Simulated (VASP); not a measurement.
# Ge2Mo in VASP: single point with r2SCAN

Aim: the single point of Ge2Mo with r2SCAN.

Everything below comes from runs of VASP 6.6.1. Logs are shortened: lines on timing, memory, paths and dates and some standing lists are left out, and cuts for length are marked.

## Step 1: The cell of the first run

The typed cell holds 3 atoms: a = 3.743 Å, b = 3.743 Å, c = 3.998 Å, α = 90.00°, β = 90.00°, γ = 60.00°.

## Step 2: Single point, r2SCAN

POSCAR

```
Ge2Mo
1.0
    1.8712990000      3.2411810000      0.0000000000
   -1.8712990000      3.2411810000      0.0000000000
    0.0000000000      0.0000000000      3.9978260000
Mo Ge
1 2
Direct
    0.0000000000      0.0000000000      0.0000000000
    0.3333000000      0.3334000000      0.5000000000
    0.6666000000      0.6667000000      0.5000000000
```

INCAR.step1

```
SYSTEM = Ge2Mo
PREC     = Accurate       ! precision mode
ENCUT    = 520            ! plane-wave cutoff, eV
ISMEAR   = 1              ! smearing method
SIGMA    = 0.0451         ! smearing width, eV
LREAL    = .FALSE.        ! projectors in reciprocal space
LASPH    = .TRUE.         ! aspherical terms in the spheres
NELM     = 80             ! most SCF steps
NBANDS   = 28             ! bands
GGA      = PE             ! functional
ALGO     = Normal         ! electronic algorithm
EDIFF    = 1E-4           ! SCF threshold, eV
LWAVE    = .TRUE.         ! write WAVECAR
LCHARG   = .FALSE.        ! write CHGCAR
```

INCAR.step2

```
SYSTEM = Ge2Mo
PREC     = Accurate       ! precision mode
ENCUT    = 520            ! plane-wave cutoff, eV
EDIFF    = 1E-6           ! SCF threshold, eV
ISMEAR   = 1              ! smearing method
SIGMA    = 0.0451         ! smearing width, eV
LREAL    = .FALSE.        ! projectors in reciprocal space
LASPH    = .TRUE.         ! aspherical terms in the spheres
NELM     = 80             ! most SCF steps
ALGO     = Normal         ! electronic algorithm
ISIF     = 2              ! what is computed and relaxed
LWAVE    = .FALSE.        ! write WAVECAR
LCHARG   = .FALSE.        ! write CHGCAR
METAGGA  = R2SCAN         ! meta-GGA
LMIXTAU  = .TRUE.       
NBANDS   = 28             ! bands
ISTART   = 1
```

KPOINTS

```
regular mesh
0
G
  8 8 7
  0 0 0
```

Potentials or basis: VASP PAW PBE potentials, release 64 (Mo_sv, Ge_d).

The run is started by

```console
$ cat potpaw_PBE.64/Mo_sv/POTCAR potpaw_PBE.64/Ge_d/POTCAR > POTCAR
$ cp INCAR.step1 INCAR
$ mpirun -np 1 vasp_std > vasp.out
$ cp INCAR.step2 INCAR
$ mpirun -np 1 vasp_std > vasp.out
```

OUTCAR:

```text
SYSTEM = Ge2Mo
   PREC = Accurate
   ENCUT = 520
   EDIFF = 1E-6
   ISMEAR = 1
   LREAL = .FALSE.
   LASPH = .TRUE.
   NELM = 80
   ISIF = 2
   METAGGA = R2SCAN
   ISTART = 1

 ion  position               nearest neighbor table
   1  0.000  0.000  0.000-   3 2.94   3 2.94   2 2.94   2 2.94   2 2.94   3 2.94   2 2.94   3 2.94
                             3 2.94   3 2.94   2 2.94   2 2.94
   2  0.333  0.333  0.500-   3 2.16   3 2.16   3 2.16   1 2.94   1 2.94   1 2.94   1 2.94   1 2.94
                             1 2.94
   3  0.667  0.667  0.500-   2 2.16   2 2.16   2 2.16   1 2.94   1 2.94   1 2.94   1 2.94   1 2.94
                             1 2.94

  LATTYP: Found a hexagonal cell.
 ALAT       =     3.7425945843
 C/A-ratio  =     1.0681963835

  Lattice vectors:

 A1 = (   1.8712990000,  -3.2411810000,   0.0000000000)
 A2 = (   1.8712990000,   3.2411810000,   0.0000000000)
 A3 = (   0.0000000000,   0.0000000000,   3.9978260000)

Analysis of symmetry for initial positions (statically):
=====================================================================
 Subroutine PRICEL returns:
 Original cell was already a primitive cell.

 Routine SETGRP: Setting up the symmetry group for a
 hexagonal supercell.

 Subroutine GETGRP returns: Found  4 space group operations
 (whereof  4 operations were pure point group operations)
 out of a pool of 24 trial point group operations.

The static configuration has the point symmetry C_2v.

Analysis of symmetry for dynamics (positions and initial velocities):
=====================================================================
 Subroutine PRICEL returns:
 Original cell was already a primitive cell.

 Routine SETGRP: Setting up the symmetry group for a
 hexagonal supercell.

 Subroutine GETGRP returns: Found  4 space group operations
 (whereof  4 operations were pure point group operations)
 out of a pool of 24 trial point group operations.

The dynamic configuration has the point symmetry C_2v.

 Subroutine INISYM returns: Found  4 space group operations
 (whereof  4 operations are pure point group operations),
 and found     1 'primitive' translations

----------------------------------------------------------------------------------------

                                     Primitive cell

  volume of cell :      48.4954

  direct lattice vectors                    reciprocal lattice vectors
     1.871299000  3.241181000  0.000000000     0.267194072  0.154264757  0.000000000
    -1.871299000  3.241181000  0.000000000    -0.267194072  0.154264757  0.000000000
     0.000000000  0.000000000  3.997826000     0.000000000  0.000000000  0.250135949

  length of vectors
     3.742594584  3.742594584  3.997826000     0.308529233  0.308529233  0.250135949

  position of ions in fractional coordinates (direct lattice)
     0.000000000  0.000000000  0.000000000
     0.333300000  0.333400000  0.500000000
     0.666600000  0.666700000  0.500000000

  ion indices of the primitive-cell ions
   primitive index   ion index
                 1           1
                 2           2
                 3           3

----------------------------------------------------------------------------------------

 KPOINTS: regular mesh

Automatic generation of k-mesh.
 Grid dimensions read from file:
 generate k-points for:    8    8    7

 Generating k-lattice:

  Cartesian coordinates                     Fractional coordinates (reciprocal lattice)
     0.033399259  0.019283095  0.000000000     0.125000000  0.000000000  0.000000000
    -0.033399259  0.019283095  0.000000000     0.000000000  0.125000000  0.000000000
     0.000000000  0.000000000  0.035733707     0.000000000  0.000000000  0.142857143

  Length of vectors
     0.038566154  0.038566154  0.035733707

  Shift w.r.t. Gamma in fractional coordinates (k-lattice)
     0.000000000  0.000000000  0.000000000

 Subroutine IBZKPT returns following result:
 ===========================================

 Found     84 irreducible k-points:

 Following reciprocal coordinates:
            Coordinates               Weight
  0.000000  0.000000  0.000000      1.000000
  0.125000 -0.000000  0.000000      4.000000
  0.125000  0.125000  0.000000      2.000000
  0.250000 -0.000000  0.000000      4.000000
  0.250000  0.250000  0.000000      2.000000
  0.375000  0.000000  0.000000      4.000000
[... 16 lines left out ...]
  0.125000 -0.000000  0.142857      8.000000
  0.125000  0.125000  0.142857      4.000000
 [... further k-points ...]
   k-points           NKPTS =     84   k-points in BZ     NKDIM =     84   number of bands    NBANDS=     28
   number of dos      NEDOS =    301   number of ions     NIONS =      3
   total plane-waves  NPLWV =  23520
   dimension x,y,z NGX =    28 NGY =   28 NGZ =   30
   dimension x,y,z NGXF=    56 NGYF=   56 NGZF=   60
   ions per type =               1   2
   NGX,Y,Z   is equivalent  to a cutoff of  12.44, 12.44, 12.48 a.u.
   NGXF,Y,Z  is equivalent  to a cutoff of  24.88, 24.88, 24.95 a.u.
 SYSTEM =  Ge2Mo
   PREC   = accura    normal or accurate (medium, high low for compatibility)
   ISTART =      1    job   : 0-new  1-cont  2-samecut
   ICHARG =      0    charge: 1-file 2-atom 10-const
   ISPIN  =      1    spin polarized calculation?
   LNONCOLLINEAR =      F non collinear calculations
   LSORBIT =      F    spin-orbit coupling
   LASPH  =      T    aspherical Exc in radial PAW
   ENCUT  =  520.0 eV  38.22 Ry    6.18 a.u.   6.96  6.96  7.43*2*pi/ulx,y,z
   NELM   =     80;   NELMIN=  2; NELMDL=  0     # of ELM steps
   EDIFF  = 0.1E-05   stopping-criterion for ELM
   LREAL  =      F    real-space projection
   EDIFFG = 0.1E-04   stopping-criterion for IOM
   NSW    =      0    number of steps for IOM
   IBRION =     -1    ionic relax: 0-MD 1-quasi-New 2-CG
   NFREE  =      0    steps in history (QN), initial steepest desc. (CG)
   ISIF   =      2    stress and relaxation
   ISYM   =      2    0-nonsym 1-usesym 2-fastsym
   POTIM  = 0.5000    time-step for ionic-motion
   TEBEG  =    0.0;   TEEND  =   0.0 temperature during run
   PSTRESS=    0.0 pullay stress
   NELECT =      42.0000    total number of electrons
   NUPDOWN=      -1.0000    fix difference up-down
   EMIN   =  10.00;   EMAX   =-10.00  energy-range for DOS
   EFERMI =   0.00;   METHOD = LEGACY
   ISMEAR =     1;   SIGMA  =   0.05  broadening in eV -4-tet -1-fermi 0-gaus
   EFERMI_NEDOS =   21; number of points for ismear=-14 and -15
   IALGO  =     38    algorithm
   IMIX   =      4    mixing-type and parameters
     AMIX     =   0.40;   BMIX     =  1.00
     AMIX_MAG =   1.60;   BMIX_MAG =  1.00
  volume/ion in A,a.u.               =      16.17       109.09
  Fermi-wavevector in a.u.,A,eV,Ry     =   1.560479  2.948877 33.131457  2.435093
  Thomas-Fermi vector in A             =   2.663685
   LORBIT       =      0    0 simple, 1 ext, 2 COOP (PROOUT), +10 PAW based schemes
   METAGGA = R2SCAN    functional components
   LHFCALC =     F    Hartree Fock is set to
   AEXX    =    0.0000 exact exchange contribution
   IVDW    =     0    specifies the selected vdW correction
   LEPSILON=     F    determine dielectric tensor
   LRPA    =     F    only Hartree local field effects (RPA)
 non-spin polarized calculation
 Methfessel and Paxton  Order N= 1 SIGMA  =   0.05
  energy-cutoff  :      520.00
  volume of cell :       48.50
 maximum number of plane-waves:      1326
   NGX = 13   NGY = 13   NGZ = 15

 number of electron      41.9999981 magnetization

 Free energy of the ion-electron system (eV)
  ---------------------------------------------------
  ext. energy  EPLUGINS =         0.00000000
  ---------------------------------------------------
  free energy    TOTEN  =       -48.91427081 eV

  energy without entropy =      -48.91453188  energy(sigma->0) =      -48.91435783

 E-fermi :  10.1933     XC(G=0): -13.4674

 val. band max:       10.1606708481   @ k =  -0.3750   0.2500   0.4286
 cond. band min:      10.1972496610   @ k =   0.3750   0.0000   0.4286
 fundamental gap:      0.0365788129
 Fermi energy:        10.1932662642

 k-point     1 :       0.0000    0.0000    0.0000
  band No.  band energies     occupation
      1     -52.8587      2.00000
      2     -26.2817      2.00000
      3     -26.2816      2.00000
      4     -26.2142      2.00000
      5     -16.5883      2.00000
      6     -16.5692      2.00000
[... 20 lines left out ...]
     27      12.6380      0.00000
     28      17.3649      0.00000

 k-point     2 :       0.1250   -0.0000    0.0000
  band No.  band energies     occupation
      1     -52.8581      2.00000
      2     -26.2917      2.00000
      3     -26.2840      2.00000
      4     -26.2130      2.00000
      5     -16.6283      2.00000
      6     -16.6226      2.00000
[... 20 lines left out ...]
     27      14.2235      0.00000
     28      16.0640      0.00000

 k-point     3 :       0.1250    0.1250    0.0000
  band No.  band energies     occupation
      1     -52.8581      2.00000
      2     -26.2917      2.00000
      3     -26.2840      2.00000
      4     -26.2130      2.00000
      5     -16.6287      2.00000
      6     -16.6226      2.00000
[... 20 lines left out ...]
     27      14.2241      0.00000
     28      16.0639      0.00000

 k-point     4 :       0.2500   -0.0000    0.0000
  band No.  band energies     occupation
      1     -52.8566      2.00000
      2     -26.3158      2.00000
      3     -26.2898      2.00000
      4     -26.2099      2.00000
      5     -16.7191      2.00000
      6     -16.7093      2.00000
[... 578 lines left out ...]
     27      13.6074      0.00000
     28      16.6466      0.00000

 k-point    23 :       0.1250   -0.0000    0.1429
  band No.  band energies     occupation
      1     -52.8580      2.00000
      2     -26.2912      2.00000
      3     -26.2836      2.00000
      4     -26.2186      2.00000
      5     -16.6281      2.00000
      6     -16.6227      2.00000
[... 20 lines left out ...]
     27      14.7391      0.00000
     28      16.0768      0.00000

 k-point    24 :       0.1250    0.1250    0.1429
  band No.  band energies     occupation
      1     -52.8580      2.00000
      2     -26.2912      2.00000
      3     -26.2837      2.00000
      4     -26.2186      2.00000
      5     -16.6285      2.00000
      6     -16.6226      2.00000
[... 20 lines left out ...]
     27      14.7393      0.00000
     28      16.0769      0.00000

 [... further k-points ...]
[... 5 lines left out ...]
  --------------------------------------------------------------------------------------
  -------------------------------------------------------------------------------------
  Total        9.2886953      9.3015867     -2.6443889      0.0000000      0.0000000      0.0000000
  in kB      306.8774272    307.3033301    -87.3646119      0.0000000      0.0000000      0.0000000
  external PRESSURE =     175.6053818 kB  Pullay stress =       0.0000000 kB

 VOLUME and BASIS-vectors are now :
 -----------------------------------------------------------------------------
  energy-cutoff  :      520.00
  volume of cell :       48.50
      direct lattice vectors                 reciprocal lattice vectors
     1.871299000  3.241181000  0.000000000     0.267194072  0.154264757  0.000000000
    -1.871299000  3.241181000  0.000000000    -0.267194072  0.154264757  0.000000000
     0.000000000  0.000000000  3.997826000     0.000000000  0.000000000  0.250135949

 POSITION                                       TOTAL-FORCE (eV/Angst)
 -----------------------------------------------------------------------------------
      0.00000      0.00000      0.00000         0.000915      0.000000      0.000000
     -0.00019      2.16090      1.99891        -0.000457     -0.005598      0.000000
     -0.00019      4.32147      1.99891        -0.000457      0.005598      0.000000
 -----------------------------------------------------------------------------------
    total drift:                                0.000111      0.000000     -0.000000

  FREE ENERGIE OF THE ION-ELECTRON SYSTEM (eV)
  ---------------------------------------------------
  free  energy   TOTEN  =       -48.9142708101 eV

  energy  without entropy=      -48.9145318767  energy(sigma->0) =      -48.91435783
```

Run time: 6.4 min. Hardware: 1 thread of Intel Xeon Platinum 8375C at 2.90GHz (Ice Lake), shared host; peak memory 0.24 GiB.

Results:

* Free energy: -48.9143 eV
* Pressure: 17.6 GPa
* Largest force: 0.006 eV/Å
* Band gap on the k mesh: zero (bands 21 and 22 overlap by 1.67 eV)

Forces on the atoms (eV/Å):
```
Mo   0.001  0.000  0.000
Ge   0.000 -0.006  0.000
Ge   0.000  0.006  0.000
```

Stress tensor (GPa, compression positive):
```
30.69  0.00  0.00
 0.00 30.73  0.00
 0.00  0.00 -8.74
```

Caveat: the cell stands under pressure; the PAW data sets were made with another functional, which shifts forces and pressure a little.
